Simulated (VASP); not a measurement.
# CaTiF6 (P4/mmm) in VASP: relaxation of cell and atoms with r2SCAN+rVV10

Aim: the relaxation of cell and atoms of CaTiF6 with r2SCAN+rVV10.

Program: VASP 6.6.1. These are calculated values, not measurements. Logs are shortened: lines on timing, memory, paths and dates and some standing lists are left out, and cuts for length are marked.

## Step 1: The cell of the first run

Symmetry: P4/mmm, No. 123, tetragonal system. Conventional cell: a = 3.399 Å, b = 3.399 Å, c = 6.571 Å, α = 90.00°, β = 90.00°, γ = 90.00°. Ca (site symmetry 4/mmm) has 14 F at 2.40 to 3.29 Å and 4 Ca at 3.40 Å within 3.4 Å. F (site symmetry 4/mmm) has 8 F at 2.19 Å and 4 Ti at 2.40 Å within 2.9 Å. Within 3.4 Å of F (site symmetry 4/mmm) lie 4 Ca at 2.40 Å and 12 F at 2.56 to 3.40 Å and 2 Ti at 3.29 Å. F (site symmetry 2mm) has 9 F at 2.19 to 2.75 Å and 2 Ti at 2.19 Å and 2 Ca at 2.56 Å within 2.9 Å. Within 2.9 Å of Ti (site symmetry 4/mmm) lie 12 F at 2.19 to 2.40 Å.

## Step 2: Relaxation of cell and atoms, r2SCAN+rVV10

Contents of POSCAR:

```
CaTiF6
1.0
    3.3990814494      0.0000000000      0.0000000000
    0.0000000000      3.3990814494      0.0000000000
    0.0000000000      0.0000000000      6.5712333494
Ca F Ti
1 6 1
Direct
    0.5000000000      0.5000000000      0.5000000000
    0.5000000000      0.5000000000      0.0000000000
    0.0000000000      0.0000000000      0.5000000000
    0.0000000000      0.5000000000      0.2095623284
    0.5000000000      0.0000000000      0.7904376716
    0.5000000000      0.0000000000      0.2095623284
    0.0000000000      0.5000000000      0.7904376716
    0.0000000000      0.0000000000      0.0000000000
```

Contents of INCAR.step1:

```
SYSTEM = CaTiF6
ALGO = Normal
EDIFF = 1E-5
EDIFFG = -0.005
ENCUT = 660
GGA = PE
GGA_COMPAT = .FALSE.
IBRION = 2
ISIF = 3
ISMEAR = -1
LASPH = .TRUE.
LCHARG = .FALSE.
LREAL = .FALSE.
LWAVE = .TRUE.
NELM = 120
NELMIN = 4
NSW = 100
PREC = Accurate
SIGMA = 0.03
```

Contents of INCAR.step2:

```
SYSTEM = CaTiF6
ALGO = Normal
BPARAM = 11.95
CPARAM = 0.0093
EDIFF = 1E-7
EDIFFG = -0.01
ENCUT = 660
GGA_COMPAT = .FALSE.
IBRION = 2
ISIF = 3
ISMEAR = -1
ISTART = 1
IVDW_NL = 2
LASPH = .TRUE.
LCHARG = .FALSE.
LMIXTAU = .TRUE.
LREAL = .FALSE.
LUSE_VDW = .TRUE.
LWAVE = .FALSE.
METAGGA = R2SCAN
NELM = 120
NELMIN = 4
NSW = 100
PREC = Accurate
SIGMA = 0.03
```

Contents of KPOINTS:

```
k-points
0
G
  8 8 4
  0 0 0
```

Potentials or basis: VASP PAW PBE potentials, release 64 (Ca_sv, F, Ti_sv).

Run with:

```bash
$ cat potpaw_PBE.64/Ca_sv/POTCAR potpaw_PBE.64/F/POTCAR potpaw_PBE.64/Ti_sv/POTCAR > POTCAR
$ cp INCAR.step1 INCAR
$ mpirun -np 1 vasp_std > vasp.out
$ cp INCAR.step2 INCAR
$ mpirun -np 1 vasp_std > vasp.out
```

OUTCAR:

```text
SYSTEM = CaTiF6
   BPARAM = 11.95
   EDIFF = 1E-7
   EDIFFG = -0.01
   ENCUT = 660
   IBRION = 2
   ISIF = 3
   ISMEAR = -1
   ISTART = 1
   IVDW_NL = 2
   LASPH = .TRUE.
   LREAL = .FALSE.
   METAGGA = R2SCAN
   NELM = 120
   NELMIN = 4
   NSW = 100
   PREC = Accurate

 ion  position               nearest neighbor table
   1  0.500  0.500  0.500-   3 2.40   3 2.40   3 2.40   3 2.40
   2  0.500  0.500  0.000-   8 2.40   8 2.40   8 2.40   8 2.40
   3  0.000  0.000  0.500-   1 2.40   1 2.40   1 2.40   1 2.40
   4  0.000  0.500  0.210-   8 2.19   8 2.19
   5  0.500  0.000  0.790-   8 2.19   8 2.19
   6  0.500  0.000  0.210-   8 2.19   8 2.19
   7  0.000  0.500  0.790-   8 2.19   8 2.19
   8  0.000  0.000  0.000-   4 2.19   5 2.19   6 2.19   7 2.19   4 2.19   7 2.19   5 2.19   6 2.19
                             2 2.40   2 2.40   2 2.40   2 2.40

  LATTYP: Found a simple tetragonal cell.
 ALAT       =     3.3990814494
 C/A-ratio  =     1.9332379783

  Lattice vectors:

 A1 = (   3.3990814494,   0.0000000000,   0.0000000000)
 A2 = (   0.0000000000,   3.3990814494,   0.0000000000)
 A3 = (   0.0000000000,   0.0000000000,   6.5712333494)

Analysis of symmetry for initial positions (statically):
=====================================================================
 Subroutine PRICEL returns:
 Original cell was already a primitive cell.

 Routine SETGRP: Setting up the symmetry group for a
 simple tetragonal supercell.

 Subroutine GETGRP returns: Found 16 space group operations
 (whereof 16 operations were pure point group operations)
 out of a pool of 16 trial point group operations.

The static configuration has the point symmetry D_4h.

Analysis of symmetry for dynamics (positions and initial velocities):
=====================================================================
 Subroutine PRICEL returns:
 Original cell was already a primitive cell.

 Routine SETGRP: Setting up the symmetry group for a
 simple tetragonal supercell.

 Subroutine GETGRP returns: Found 16 space group operations
 (whereof 16 operations were pure point group operations)
 out of a pool of 16 trial point group operations.

The dynamic configuration has the point symmetry D_4h.

 Subroutine INISYM returns: Found 16 space group operations
 (whereof 16 operations are pure point group operations),
[... 112 lines left out ...]
   IBRION =      2    ionic relax: 0-MD 1-quasi-New 2-CG
   NFREE  =      1    steps in history (QN), initial steepest desc. (CG)
   ISIF   =      3    stress and relaxation
   ISYM   =      2    0-nonsym 1-usesym 2-fastsym
   POTIM  = 0.5000    time-step for ionic-motion
   TEBEG  =    0.0;   TEEND  =   0.0 temperature during run
   PSTRESS=    0.0 pullay stress
   NELECT =      64.0000    total number of electrons
   NUPDOWN=      -1.0000    fix difference up-down
   EMIN   =  10.00;   EMAX   =-10.00  energy-range for DOS
   EFERMI =   0.00;   METHOD = LEGACY
   ISMEAR =    -1;   SIGMA  =   0.03  broadening in eV -4-tet -1-fermi 0-gaus
   EFERMI_NEDOS =   21; number of points for ismear=-14 and -15
   IALGO  =     38    algorithm
   IMIX   =      4    mixing-type and parameters
     AMIX     =   0.40;   BMIX     =  1.00
     AMIX_MAG =   1.60;   BMIX_MAG =  1.00
  volume/ion in A,a.u.               =       9.49        64.04
  Fermi-wavevector in a.u.,A,eV,Ry     =   1.546482  2.922427 32.539774  2.391606
  Thomas-Fermi vector in A             =   2.651712
   LORBIT       =      0    0 simple, 1 ext, 2 COOP (PROOUT), +10 PAW based schemes
   METAGGA = R2SCAN    functional components
   LHFCALC =     F    Hartree Fock is set to
   AEXX    =    0.0000 exact exchange contribution
   IVDW_NL    =     2    kernel type
   BPARAM     =11.9500
   IVDW    =     0    specifies the selected vdW correction
   LEPSILON=     F    determine dielectric tensor
   LRPA    =     F    only Hartree local field effects (RPA)
 conjugate gradient relaxation of ions
 non-spin polarized calculation
  energy-cutoff  :      660.00
  volume of cell :       75.92
 maximum number of plane-waves:      2968
   NGX = 15   NGY = 15   NGZ = 27

--------------------------------------- Ionic step        1  -------------------------------------------

 number of electron      63.9999943 magnetization

 Free energy of the ion-electron system (eV)
  ---------------------------------------------------
  ext. energy  EPLUGINS =         0.00000000
  ---------------------------------------------------
  free energy    TOTEN  =       -62.44822627 eV

  energy without entropy =      -62.44822627  energy(sigma->0) =      -62.44822627

------------------------ aborting loop because EDIFF is reached ----------------------------------------

  FORCE on cell =-STRESS in cart. coord.  units (eV):
  Direction    XX          YY          ZZ          XY          YZ          ZX
  --------------------------------------------------------------------------------------
  -------------------------------------------------------------------------------------
  Total       -0.2319751     -0.2319751     -0.6370721      0.0000000      0.0000000      0.0000000
  in kB       -4.8953303     -4.8953303    -13.4440199      0.0000000      0.0000000      0.0000000
  external PRESSURE =      -7.7448935 kB  Pullay stress =       0.0000000 kB
[... 155 lines left out ...]
--------------------------------------- Ionic step        5  -------------------------------------------

 number of electron      63.9999943 magnetization

 Free energy of the ion-electron system (eV)
  ---------------------------------------------------
  ext. energy  EPLUGINS =         0.00000000
  ---------------------------------------------------
  free energy    TOTEN  =       -62.45076299 eV

  energy without entropy =      -62.45076299  energy(sigma->0) =      -62.45076299

 E-fermi :   3.3986     XC(G=0): -12.3909

 val. band max:        2.8455363715   @ k =   0.5000   0.5000   0.0000
 cond. band min:       3.9128829857   @ k =   0.0000   0.0000   0.0000
 fundamental gap:      1.0673466142
 Fermi energy:         3.3986299942

 k-point     1 :       0.0000    0.0000    0.0000
  band No.  band energies     occupation
      1     -58.2156      2.00000
      2     -36.1539      2.00000
      3     -33.2763      2.00000
      4     -33.1844      2.00000
      5     -33.1844      2.00000
      6     -21.6538      2.00000
[... 973 lines left out ...]
     37       5.6411      0.00000
     38      11.6579      0.00000

 [... further k-points ...]

------------------------ aborting loop because EDIFF is reached ----------------------------------------

  FORCE on cell =-STRESS in cart. coord.  units (eV):
  Direction    XX          YY          ZZ          XY          YZ          ZX
  --------------------------------------------------------------------------------------
  -------------------------------------------------------------------------------------
  Total        0.0441765      0.0441765     -0.0274152      0.0000000     -0.0000000     -0.0000000
  in kB        0.9387103      0.9387103     -0.5825473      0.0000000     -0.0000000     -0.0000000
  external PRESSURE =       0.4316244 kB  Pullay stress =       0.0000000 kB
[... 23 lines left out ...]
  FREE ENERGIE OF THE ION-ELECTRON SYSTEM (eV)
  ---------------------------------------------------
  free  energy   TOTEN  =       -62.4507629941 eV

  energy  without entropy=      -62.4507629930  energy(sigma->0) =      -62.45076299

 reached required accuracy - stopping structural energy minimisation
```

OUTCAR.step1:

```text
SYSTEM = CaTiF6
   EDIFF = 1E-5
   EDIFFG = -0.005
   ENCUT = 660
   GGA = PE
   IBRION = 2
   ISIF = 3
   ISMEAR = -1
   LASPH = .TRUE.
[... 1433 lines left out ...]
  -------------------------------------------------------------------------------------
  Total        0.0288708      0.0288708      0.0243395      0.0000000     -0.0000000      0.0000000
  in kB        0.5796965      0.5796965      0.4887116      0.0000000     -0.0000000      0.0000000
  external PRESSURE =       0.5493682 kB  Pullay stress =       0.0000000 kB
[... 23 lines left out ...]
  FREE ENERGIE OF THE ION-ELECTRON SYSTEM (eV)
  ---------------------------------------------------
  free  energy   TOTEN  =       -43.5801340210 eV

  energy  without entropy=      -43.5801330247  energy(sigma->0) =      -43.58013352

 reached required accuracy - stopping structural energy minimisation
```

OSZICAR.step1:

```text
N       E                     dE             d eps       ncg     rms          rms(c)
DAV:   1     0.918130214380E+03    0.91813E+03   -0.40363E+04  3420   0.224E+03
DAV:   2     0.764532357686E+02   -0.84168E+03   -0.79545E+03  3740   0.601E+02
[... 108 lines left out ...]
  13 F= -.43580138E+02 E0= -.43580138E+02  d E =-.269252E-04
       N       E                     dE             d eps       ncg     rms          rms(c)
DAV:   1    -0.435804259214E+02   -0.27839E-03   -0.86093E-03  3856   0.716E-01    0.134E-01
DAV:   2    -0.435801619569E+02    0.26396E-03   -0.90428E-04  3516   0.191E-01    0.450E-02
DAV:   3    -0.435801465027E+02    0.15454E-04   -0.11597E-04  3938   0.107E-01    0.367E-02
DAV:   4    -0.435801319665E+02    0.14536E-04   -0.29921E-05  3128   0.567E-02    0.739E-03
DAV:   5    -0.435801340210E+02   -0.20545E-05   -0.48851E-06  1746   0.176E-02
  14 F= -.43580134E+02 E0= -.43580134E+02  d E =-.228649E-04
```

Run time: 1.5 h. Hardware: 1 thread of Intel Xeon 8259CL, shared host; peak memory 0.51 GiB.

What came out:

| Property | Result |
| --- | --- |
| Free energy | -62.4508 eV |
| Relaxed volume | 9.42 Å³/atom |
| Relaxed cell | a = 3.399 Å, b = 3.399 Å, c = 6.527 Å, α = 90.00°, β = 90.00°, γ = 90.00° |
| Space group after relaxing (to 0.1 Å) | P4/mmm (No. 123) |
| Energy gained by relaxing | 0.3 meV/atom |
| Ionic steps | 5 |
| Pressure after relaxing | 0.0 GPa |
| Band gap on the k mesh | 1.07 eV (least direct gap 1.53 eV) |

Stress tensor (GPa, compression positive):
```
 0.09  0.00  0.00
 0.00  0.09  0.00
 0.00  0.00 -0.06
```

Step by step:
| step | energy change (eV) | largest force (eV/Å) | pressure (GPa) | volume (Å³) |
| --- | --- | --- | --- | --- |
| 1 | 0.0000 | 0.0234 | -0.77 | 75.92 |
| 2 | -0.0015 | 0.0530 | 0.25 | 75.42 |
| 3 | -0.0015 | 0.0519 | 0.23 | 75.44 |
| 4 | -0.0023 | 0.0229 | 0.12 | 75.42 |
| 5 | -0.0025 | 0.0014 | 0.04 | 75.40 |

Final structure:
```xyz
8
Lattice="3.3989 0.0000 0.0000 0.0000 3.3989 0.0000 0.0000 0.0000 6.5266" Properties=species:S:1:pos:R:3 pbc="T T T"
Ca    1.6995    1.6995    3.2633
F     1.6995    1.6995    0.0000
F     0.0000    0.0000    3.2633
F     0.0000    1.6995    1.3738
F     1.6995    0.0000    5.1528
F     1.6995    0.0000    1.3738
F     0.0000    1.6995    5.1528
Ti    0.0000    0.0000    0.0000
```

Caveat: the PAW data sets were made with another functional, which shifts forces and pressure a little. A k mesh can miss the band edges.
